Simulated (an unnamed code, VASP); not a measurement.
One calculation of ScSiRh3, two programs

INCAR

```
PREC     = Accurate       # precision mode
ENCUT    = 520            # plane-wave cutoff, eV
EDIFF    = 1E-6           # SCF threshold, eV
ISMEAR   = 1              # smearing method
SIGMA    = 0.2118         # smearing width, eV
LREAL    = False          # projectors in reciprocal space
LASPH    = True           # aspherical terms in the spheres
NELM     = 150            # most SCF steps
ALGO     = Normal         # electronic algorithm
ISIF     = 2              # what is computed and relaxed
LWAVE    = False          # write WAVECAR
LCHARG   = False          # write CHGCAR
LMAXMIX  = 4              # l up to which the mixer works
LDAU     = True           # DFT+U
LDAUTYPE = 2            
LDAUL    = -1 2 -1        # shell
LDAUU    = 0 5 0          # U, eV
LDAUJ    = 0 0 0        
LDAUPRINT= 1            
GGA      = PE             # functional
NBANDS   = 38             # bands
```

The input KPOINTS:

```
Automatic mesh
0
Gamma
  4 4 4
```

Contents of POSCAR:

```
ScSiRh3
1.0
    4.3244130000      0.0000000000      0.0000000000
    0.0000000000      4.3244130000      0.0000000000
    0.0000000000      0.0000000000      4.3244130000
Sc Rh Si
1 3 1
Direct
    0.0000000000      0.0000000000      0.0000000000
    0.0000000000      0.5000000000      0.5000000000
    0.5000000000      0.0000000000      0.5000000000
    0.5000000000      0.5000000000      0.0000000000
    0.5000000000      0.5000000000      0.5000000000
```

Input for the unnamed code:

```yaml
crystal:
  lattice:
    - [4.324413, 0.0, 0.0]
    - [0.0, 4.324413, 0.0]
    - [0.0, 0.0, 4.324413]
  atoms:
    - { symbol: Sc, position: [0.0, 0.0, 0.0] }
    - { symbol: Rh, position: [0.0, 0.5, 0.5] }
    - { symbol: Rh, position: [0.5, 0.0, 0.5] }
    - { symbol: Rh, position: [0.5, 0.5, 0.0] }
    - { symbol: Si, position: [0.5, 0.5, 0.5] }
  symmetry: { tolerance: 0.0003 }
kpoints:
  mp_grid: { grid: [4, 4, 4], shift: [0, 0, 0] }
magnetization:
  spin_polarized: false
scf:
  occupations: { method: cold, width: 0.2118 }
hamiltonian:
  pseudopotentials: { kind: paw }
  xc: pbe
  hubbard: { sites: [{ species: Rh, l: d, u_eff: 5.0 }], double_counting: fll }
basis:
  ecutwfc: 420
output:
  forces: true
  stress: true
  eigenvalues: true
```

The cell was built by a generator and needn't be a form met in nature.

Alike in both runs: task single point; functional PBE; k mesh 4 × 4 × 4; no spin polarisation; Hubbard terms Rh d U = 5.0 eV.

```csv
,VASP,unnamed code
version,VASP 6.6.1,unnamed code
potentials or method,"VASP PAW PBE potentials, release 64 (Sc_sv, Rh_pv, Si)",PAW plane waves
plane-wave cutoff (eV),520,420
occupations,"methfessel-paxton of order 1, width 0.2118 eV","cold, width 0.2118 eV"
valence electrons in the cell,60,66
```

The unnamed code gave:

* gap on the k mesh at the Fermi level (eV): none
* pressure (GPa): 7.2

Estimate VASP's values.

gap on the k mesh at the Fermi level (eV): none; pressure (GPa): 2.3.

The programs project onto different local orbitals, so the same U acts differently. A gap of «none» marks a metal or a gap that the smearing closes. The two sets of potentials don't hold the same shells in valence. The unnamed code warned: «filled_band_counts_differ_across_k_points».

Caveats: the k mesh is coarse (spacing up to 0.36 Å⁻¹), so the values aren't converged; U without spin polarisation on a metal has little footing; the U is typed as a test and isn't derived for this compound.

Cost of the runs:

- unnamed code: 4.3 s of wall time on 1 thread of an Arm Neoverse V2, started by `dft run input.yaml --threads 1 --pin off --max-ram 2560MiB --backend cpu --events-out ev --progress --plain --runs-dir out`.

Each run was timed once on a host shared with other jobs, which can slow it. A time includes anything else that the run computed. The unnamed code was a development build. These times show the scale of the cost.
